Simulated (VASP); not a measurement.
# TaAl (Pm-3m) in VASP: a series of runs

The runs below take TaAl through single point, relaxation of cell and atoms, with PBEsol.

All numbers are computed with VASP 6.6.1; they aren't measurements. Logs are shortened: lines on timing, memory, paths and dates and some standing lists are left out, and cuts for length are marked.

**1. The cell of the first run**

The structure is cubic, space group Pm-3m (No. 221). Conventional cell: a = 3.196 Å, b = 3.196 Å, c = 3.196 Å, α = 90.00°, β = 90.00°, γ = 90.00°. Al (site symmetry m-3m) has 8 Ta at 2.77 Å and 6 Al at 3.20 Å within 3.6 Å. Within 3.6 Å of Ta (site symmetry m-3m) lie 8 Al at 2.77 Å and 6 Ta at 3.20 Å.

**2. Single point, PBEsol**

INCAR reads:

```
SYSTEM = TaAl
  PREC = Accurate
  ENCUT = 500
  EDIFF = 1E-6
  ISMEAR = -1
  SIGMA = 0.05
  LREAL = .FALSE.
  LASPH = .TRUE.
  NELM = 120
  ALGO = Normal
  ISIF = 2
  LWAVE = .FALSE.
  LCHARG = .FALSE.
  GGA = PS
  NBANDS = 14
  GGA_COMPAT = .FALSE.
```

KPOINTS reads:

```
Automatic mesh
0
G
  6 6 6
  0 0 0
```

POSCAR reads:

```
TaAl
1.0
    3.1958637395      0.0000000000      0.0000000000
    0.0000000000      3.1958637395      0.0000000000
    0.0000000000      0.0000000000      3.1958637395
Al Ta
1 1
Direct
    0.0000000000      0.0000000000      0.0000000000
    0.5000000000      0.5000000000      0.5000000000
```

Potentials or basis: VASP PAW PBE potentials, release 64 (Al, Ta_pv).

Started as:

```console
$ cat potpaw_PBE.64/Al/POTCAR potpaw_PBE.64/Ta_pv/POTCAR > POTCAR
$ mpirun -np 1 vasp_std > vasp.out
```

OUTCAR:

```text
SYSTEM = TaAl
   PREC = Accurate
   ENCUT = 500
   EDIFF = 1E-6
   ISMEAR = -1
   LREAL = .FALSE.
   LASPH = .TRUE.
   NELM = 120
   ISIF = 2
   GGA = PS

 ion  position               nearest neighbor table
   1  0.000  0.000  0.000-   2 2.77   2 2.77   2 2.77   2 2.77   2 2.77   2 2.77   2 2.77   2 2.77

   2  0.500  0.500  0.500-   1 2.77   1 2.77   1 2.77   1 2.77   1 2.77   1 2.77   1 2.77   1 2.77

  LATTYP: Found a simple cubic cell.
 ALAT       =     3.1958637395

  Lattice vectors:

 A1 = (   3.1958637395,   0.0000000000,   0.0000000000)
 A2 = (   0.0000000000,   3.1958637395,   0.0000000000)
 A3 = (   0.0000000000,   0.0000000000,   3.1958637395)

Analysis of symmetry for initial positions (statically):
=====================================================================
 Subroutine PRICEL returns:
 Original cell was already a primitive cell.

 Routine SETGRP: Setting up the symmetry group for a
 simple cubic supercell.

 Subroutine GETGRP returns: Found 48 space group operations
 (whereof 48 operations were pure point group operations)
 out of a pool of 48 trial point group operations.

The static configuration has the point symmetry O_h .

Analysis of symmetry for dynamics (positions and initial velocities):
=====================================================================
 Subroutine PRICEL returns:
 Original cell was already a primitive cell.

 Routine SETGRP: Setting up the symmetry group for a
 simple cubic supercell.

 Subroutine GETGRP returns: Found 48 space group operations
 (whereof 48 operations were pure point group operations)
 out of a pool of 48 trial point group operations.

The dynamic configuration has the point symmetry O_h .

 Subroutine INISYM returns: Found 48 space group operations
 (whereof 48 operations are pure point group operations),
 and found     1 'primitive' translations

----------------------------------------------------------------------------------------

                                     Primitive cell

  volume of cell :      32.6411

  direct lattice vectors                    reciprocal lattice vectors
     3.195863740  0.000000000  0.000000000     0.312904454  0.000000000  0.000000000
     0.000000000  3.195863740  0.000000000     0.000000000  0.312904454  0.000000000
     0.000000000  0.000000000  3.195863740     0.000000000  0.000000000  0.312904454

  length of vectors
     3.195863740  3.195863740  3.195863740     0.312904454  0.312904454  0.312904454

  position of ions in fractional coordinates (direct lattice)
     0.000000000  0.000000000  0.000000000
     0.500000000  0.500000000  0.500000000

  ion indices of the primitive-cell ions
   primitive index   ion index
                 1           1
                 2           2

----------------------------------------------------------------------------------------

 KPOINTS: Automatic mesh

Automatic generation of k-mesh.
 Grid dimensions read from file:
 generate k-points for:    6    6    6

 Generating k-lattice:

  Cartesian coordinates                     Fractional coordinates (reciprocal lattice)
     0.052150742  0.000000000  0.000000000     0.166666667  0.000000000  0.000000000
     0.000000000  0.052150742  0.000000000     0.000000000  0.166666667  0.000000000
     0.000000000  0.000000000  0.052150742     0.000000000  0.000000000  0.166666667

  Length of vectors
     0.052150742  0.052150742  0.052150742

  Shift w.r.t. Gamma in fractional coordinates (k-lattice)
     0.000000000  0.000000000  0.000000000

 Subroutine IBZKPT returns following result:
 ===========================================

 Found     20 irreducible k-points:

 Following reciprocal coordinates:
            Coordinates               Weight
  0.000000  0.000000  0.000000      1.000000
  0.166667  0.000000  0.000000      6.000000
  0.333333  0.000000  0.000000      6.000000
  0.500000  0.000000  0.000000      3.000000
  0.166667  0.166667  0.000000     12.000000
  0.333333  0.166667  0.000000     24.000000
[... 12 lines left out ...]
  0.500000  0.500000  0.333333      6.000000
  0.500000  0.500000  0.500000      1.000000
   k-points           NKPTS =     20   k-points in BZ     NKDIM =     20   number of bands    NBANDS=     14
   number of dos      NEDOS =    301   number of ions     NIONS =      2
   total plane-waves  NPLWV =  13824
   dimension x,y,z NGX =    24 NGY =   24 NGZ =   24
   dimension x,y,z NGXF=    48 NGYF=   48 NGZF=   48
   ions per type =               1   1
   NGX,Y,Z   is equivalent  to a cutoff of  12.48, 12.48, 12.48 a.u.
   NGXF,Y,Z  is equivalent  to a cutoff of  24.97, 24.97, 24.97 a.u.
 SYSTEM =  TaAl
   PREC   = accura    normal or accurate (medium, high low for compatibility)
   ISTART =      0    job   : 0-new  1-cont  2-samecut
   ICHARG =      2    charge: 1-file 2-atom 10-const
   ISPIN  =      1    spin polarized calculation?
   LNONCOLLINEAR =      F non collinear calculations
   LSORBIT =      F    spin-orbit coupling
[... 68 lines left out ...]
      9       9.8871      0.00000
     10      11.5795      0.00000
     11      11.5795      0.00000
     12      11.5795      0.00000
     13      17.9825      0.00000
     14      18.1379      0.00000

 k-point     2 :       0.1667    0.0000    0.0000
  band No.  band energies     occupation
      1     -26.9754      2.00000
      2     -26.8907      2.00000
      3     -26.8907      2.00000
      4      -2.3682      2.00000
      5       4.5469      2.00000
      6       4.8545      2.00000
      7       8.6261      0.00000
      8       8.6261      0.00000
      9       9.9975      0.00000
     10      10.5490      0.00000
     11      13.0861      0.00000
     12      13.0861      0.00000
     13      16.4185      0.00000
     14      18.2082      0.00000

 k-point     3 :       0.3333    0.0000    0.0000
  band No.  band energies     occupation
      1     -27.1281      2.00000
      2     -26.8771      2.00000
      3     -26.8771      2.00000
      4      -0.9526      2.00000
      5       3.3205      2.00000
      6       5.4023      2.00000
      7       7.3687      0.51313
      8       7.3687      0.51313
      9      10.2327      0.00000
     10      10.7751      0.00000
     11      14.0992      0.00000
     12      15.1451      0.00000
     13      15.1451      0.00000
     14      18.3426      0.00000

 k-point     4 :       0.5000    0.0000    0.0000
  band No.  band energies     occupation
      1     -27.2029      2.00000
      2     -26.8703      2.00000
      3     -26.8703      2.00000
      4       0.8421      2.00000
      5       1.3722      2.00000
      6       5.7401      2.00000
      7       6.9127      1.99937
      8       6.9127      1.99937
      9      10.3584      0.00000
     10      11.9759      0.00000
     11      13.1095      0.00000
     12      16.5440      0.00000
     13      16.5440      0.00000
     14      17.7894      0.00000

 k-point     5 :       0.1667    0.1667    0.0000
  band No.  band energies     occupation
      1     -26.9710      2.00000
      2     -26.9644      2.00000
      3     -26.8839      2.00000
      4      -1.8725      2.00000
      5       4.7826      2.00000
      6       4.8149      2.00000
      7       7.4577      0.10997
      8       8.4797      0.00000
      9       9.2695      0.00000
     10      11.4818      0.00000
     11      12.1435      0.00000
[... 208 lines left out ...]
 k-point    18 :       0.5000    0.3333    0.3333
  band No.  band energies     occupation
      1     -27.1437      2.00000
      2     -27.0668      2.00000
      3     -27.0624      2.00000
      4       2.0974      2.00000
      5       3.5284      2.00000
      6       3.6608      2.00000
      7       7.4426      0.14599
      8       8.2577      0.00000
      9       9.3817      0.00000
     10      10.0626      0.00000
     11      12.3625      0.00000
     12      14.9222      0.00000
     13      16.3253      0.00000
     14      17.0525      0.00000

 k-point    19 :       0.5000    0.5000    0.3333
  band No.  band energies     occupation
      1     -27.1343      2.00000
      2     -27.1343      2.00000
      3     -27.0561      2.00000
      4       2.3700      2.00000
      5       3.4144      2.00000
      6       3.4144      2.00000
      7       7.8353      0.00006
      8       8.7871      0.00000
      9      10.0135      0.00000
     10      10.0135      0.00000
     11      12.1356      0.00000
     12      13.1256      0.00000
     13      17.3624      0.00000
     14      18.0512      0.00000

 k-point    20 :       0.5000    0.5000    0.5000
  band No.  band energies     occupation
      1     -27.1253      2.00000
      2     -27.1253      2.00000
      3     -27.1253      2.00000
      4       3.0135      2.00000
      5       3.0135      2.00000
      6       3.0135      2.00000
      7       7.4622      0.10100
      8      10.5847      0.00000
      9      10.5847      0.00000
     10      10.5847      0.00000
     11      12.1792      0.00000
     12      12.1792      0.00000
     13      15.7696      0.00000
     14      17.5102      0.00000

------------------------ aborting loop because EDIFF is reached ----------------------------------------

  FORCE on cell =-STRESS in cart. coord.  units (eV):
  Direction    XX          YY          ZZ          XY          YZ          ZX
  --------------------------------------------------------------------------------------
  -------------------------------------------------------------------------------------
  Total        0.0253828      0.0253828      0.0253828     -0.0000000     -0.0000000      0.0000000
  in kB        1.2459078      1.2459078      1.2459078     -0.0000000     -0.0000000      0.0000000
  external PRESSURE =       1.2459078 kB  Pullay stress =       0.0000000 kB

 VOLUME and BASIS-vectors are now :
 -----------------------------------------------------------------------------
  energy-cutoff  :      500.00
  volume of cell :       32.64
      direct lattice vectors                 reciprocal lattice vectors
     3.195863740  0.000000000  0.000000000     0.312904454  0.000000000  0.000000000
     0.000000000  3.195863740  0.000000000     0.000000000  0.312904454  0.000000000
     0.000000000  0.000000000  3.195863740     0.000000000  0.000000000  0.312904454

 POSITION                                       TOTAL-FORCE (eV/Angst)
 -----------------------------------------------------------------------------------
      0.00000      0.00000      0.00000         0.000000      0.000000      0.000000
      1.59793      1.59793      1.59793         0.000000      0.000000      0.000000
 -----------------------------------------------------------------------------------
    total drift:                                0.000000     -0.000000     -0.000000

  FREE ENERGIE OF THE ION-ELECTRON SYSTEM (eV)
  ---------------------------------------------------
  free  energy   TOTEN  =       -16.4585911406 eV

  energy  without entropy=      -16.4458779359  energy(sigma->0) =      -16.45223454
```

Wall time 3.2 s (1 thread of Intel Xeon 6975P-C (Granite Rapids), shared host); peak memory 0.13 GiB.

What came out:

| Property | Result |
| --- | --- |
| Free energy | -16.4586 eV |
| Pressure | 0.1 GPa |
| Band gap on the k mesh | zero (band 7 reaches 9.89 eV, above the bottom of band 8 at 6.91 eV) |

Levels at points of the mesh, in eV from the Fermi level:
```
           k point  band 5  band 6  band 7  band 8  band 9  band 10
(0.00, 0.00, 0.00)   -2.69   -2.69    2.57    2.57    2.57     4.26
(0.50, 0.00, 0.00)   -5.94   -1.58   -0.40   -0.40    3.04     4.66
(0.50, 0.50, 0.00)   -2.91   -2.00   -2.00    0.48    0.48     4.69
(0.50, 0.50, 0.50)   -4.30   -4.30    0.15    3.27    3.27     3.27
```

Caveat: the PAW data sets were made with another functional, which shifts forces and pressure a little; spin-orbit coupling is left out, which moves the levels of the heavy elements.

**3. Single point, PBEsol**

INCAR reads:

```
PREC = Accurate
ENCUT = 500
EDIFF = 1E-6
ISMEAR = -1
SIGMA = 0.05
LREAL = False
LASPH = True
NELM = 120
ALGO = Normal
ISIF = 2
LWAVE = False
LCHARG = True
GGA = PS
LELF = True
LVHAR = True
NBANDS = 14
GGA_COMPAT = False
```

KPOINTS reads:

```
regular mesh
0
Gamma
  6 6 6
```

POSCAR is that of step 2.

Potentials or basis: VASP PAW PBE potentials, release 64 (Al, Ta_pv).

Started as:

```console
$ cat potpaw_PBE.64/Al/POTCAR potpaw_PBE.64/Ta_pv/POTCAR > POTCAR
$ mpirun -np 1 vasp_std > vasp.out
```

It took 3 s on 1 thread of Intel Xeon 6975P-C (Granite Rapids), shared host; peak memory 0.14 GiB.

It converged, with:

```
Free energy            : -16.4586 eV
Pressure               : 0.1 GPa
Band gap on the k mesh : zero (band 7 reaches 9.89 eV, above the bottom of band 8 at 6.91 eV)
```

Levels at points of the mesh, in eV from the Fermi level:
```csv
k point,band 5,band 6,band 7,band 8,band 9,band 10
"(0.00, 0.00, 0.00)",-2.69,-2.69,2.57,2.57,2.57,4.26
"(0.50, 0.00, 0.00)",-5.94,-1.58,-0.40,-0.40,3.04,4.66
"(0.50, 0.50, 0.00)",-2.91,-2.00,-2.00,0.48,0.48,4.69
"(0.50, 0.50, 0.50)",-4.30,-4.30,0.15,3.27,3.27,3.27
```

Caveat: the PAW data sets were made with another functional, which shifts forces and pressure a little; spin-orbit coupling is left out, which moves the levels of the heavy elements.

**4. Relaxation of cell and atoms, PBEsol**

INCAR reads:

```
SYSTEM = TaAl
  PREC = Accurate
  ENCUT = 500
  EDIFF = 1E-7
  ISMEAR = -1
  SIGMA = 0.05
  LREAL = .False.
  LASPH = .True.
  NELM = 120
  ALGO = Normal
  ISIF = 3
  LWAVE = .False.
  LCHARG = .False.
  GGA = PS
  IBRION = 2
  NSW = 80
  EDIFFG = -0.03
  GGA_COMPAT = .False.
  NELMIN = 4
```

KPOINTS reads:

```
Automatic mesh
0
Gamma
  6 6 6
  0 0 0
```

POSCAR is that of step 3.

Started as:

```console
$ cat potpaw_PBE.64/Al/POTCAR potpaw_PBE.64/Ta_pv/POTCAR > POTCAR
$ mpirun -np 1 vasp_std > vasp.out
```

Run time: 2.9 s. Hardware: 1 thread of Intel Xeon 6975P-C (Granite Rapids), shared host; peak memory 0.13 GiB.

Results (log left out):

```
Free energy             : -16.4586 eV
Pressure after relaxing : 0.2 GPa
Band gap on the k mesh  : zero (band 7 reaches 9.89 eV, above the bottom of band 8 at 6.91 eV)
```

Final structure:
```
CELL_PARAMETERS angstrom
3.19586 0.00000 0.00000
0.00000 3.19586 0.00000
0.00000 0.00000 3.19586
ATOMIC_POSITIONS crystal
Al 0.00000 0.00000 0.00000
Ta 0.50000 0.50000 0.50000
```

Levels at points of the mesh, in eV from the Fermi level:
```csv
k point,band 5,band 6,band 7,band 8,band 9,band 10
"(0.00, 0.00, 0.00)",-2.69,-2.69,2.57,2.57,2.57,4.26
"(0.50, 0.00, 0.00)",-5.94,-1.58,-0.40,-0.40,3.04,4.66
"(0.50, 0.50, 0.00)",-2.91,-2.00,-2.00,0.48,0.48,4.69
"(0.50, 0.50, 0.50)",-4.30,-4.30,0.15,3.27,3.27,3.27
```

Caveat: the relaxation stopped at its first step, so nothing moved; the PAW data sets were made with another functional, which shifts forces and pressure a little; spin-orbit coupling is left out, which moves the levels of the heavy elements.

**5. Relaxation of cell and atoms, PBEsol**

This run uses another cell than the first one, of 17.24 Å³/atom, 1.057 times its volume.

INCAR reads:

```
SYSTEM = TaAl
ALGO = Normal
EDIFF = 1E-7
EDIFFG = -0.03
ENCUT = 500
GGA = PS
GGA_COMPAT = .False.
IBRION = 2
ISIF = 3
ISMEAR = -1
LASPH = .True.
LCHARG = .False.
LREAL = .False.
LWAVE = .False.
NELM = 120
NELMIN = 4
NSW = 80
PREC = Accurate
SIGMA = 0.05
```

KPOINTS reads:

```
k-points
0
Gamma
  6 6 6
  0 0 0
```

POSCAR reads:

```
TaAl
1.0
    3.2550000000      0.0000000000      0.0000000000
    0.0000000000      3.2550000000      0.0000000000
    0.0000000000      0.0000000000      3.2550000000
Al Ta
1 1
Direct
    0.0000000000      0.0000000000      0.0000000000
    0.5000000000      0.5000000000      0.5000000000
```

Started as:

```console
$ cat potpaw_PBE.64/Al/POTCAR potpaw_PBE.64/Ta_pv/POTCAR > POTCAR
$ mpirun -np 1 vasp_std > vasp.out
```

Wall time 7.3 s (1 thread of Intel Xeon 6975P-C (Granite Rapids), shared host); peak memory 0.14 GiB.

It converged, with:

```
Free energy                            : -16.4590 eV
Relaxed volume                         : 16.35 Å³/atom
Relaxed cell                           : a = 3.198 Å, b = 3.198 Å, c = 3.198 Å, α = 90.00°, β = 90.00°, γ = 90.00°
Space group after relaxing (to 0.05 Å) : Pm-3m (No. 221)
Energy gained by relaxing              : 23.1 meV/atom
Ionic steps                            : 3
Pressure after relaxing                : -0.1 GPa
Band gap on the k mesh                 : zero (band 7 reaches 9.86 eV, above the bottom of band 8 at 6.90 eV)
```

Step by step:
| step | energy change (eV) | largest force (eV/Å) | pressure (GPa) | volume (Å³) |
| --- | --- | --- | --- | --- |
| 1 | 0.0000 | 0.0000 | -7.78 | 34.49 |
| 2 | 0.0381 | 0.0000 | 13.06 | 30.47 |
| 3 | -0.0463 | 0.0000 | -0.15 | 32.70 |

Final structure:
```cif
data_structure
_symmetry_space_group_name_H-M 'P 1'
_symmetry_Int_Tables_number 1
_cell_length_a 3.1978
_cell_length_b 3.1978
_cell_length_c 3.1978
_cell_angle_alpha 90.000
_cell_angle_beta 90.000
_cell_angle_gamma 90.000
_cell_volume 32.70
loop_
_atom_site_label
_atom_site_type_symbol
_atom_site_fract_x
_atom_site_fract_y
_atom_site_fract_z
_atom_site_occupancy
Al1 Al 0.00000 0.00000 0.00000 1
Ta1 Ta 0.50000 0.50000 0.50000 1
```

Levels at points of the mesh, in eV from the Fermi level:
```tsv
k point	band 5	band 6	band 7	band 8	band 9	band 10
(0.00, 0.00, 0.00)	-2.68	-2.68	2.57	2.57	2.57	4.26
(0.50, 0.00, 0.00)	-5.94	-1.57	-0.40	-0.40	3.04	4.65
(0.50, 0.50, 0.00)	-2.90	-2.00	-2.00	0.48	0.48	4.68
(0.50, 0.50, 0.50)	-4.29	-4.29	0.14	3.26	3.26	3.26
```

Caveat: the PAW data sets were made with another functional, which shifts forces and pressure a little; spin-orbit coupling is left out, which moves the levels of the heavy elements.

**6. Overview**

| task | cell | gap on the mesh (eV) | pressure (GPa) |
| --- | --- | --- | --- |
| single point | a = 3.196 Å, 2 atoms | none | 0.1 |
| relaxation of cell and atoms | relaxed from a = 3.196 Å, 2 atoms | none | 0.2 |
| relaxation of cell and atoms | relaxed from a = 3.255 Å, 2 atoms | none | -0.1 |

Alike in all rows: level PBEsol; potentials or basis VASP PAW PBE potentials, release 64 (Al, Ta_pv); no spin polarisation; k mesh 6 × 6 × 6; cutoff (eV) 500; smearing fermi-dirac 0.05 eV.

Caveats: the PAW data sets were made with another functional, which shifts forces and pressure a little; spin-orbit coupling is left out, which moves the levels of the heavy elements; the relaxation stopped at its first step, so nothing moved (some runs).

Absolute energies hang on the potentials; compare differences alone.
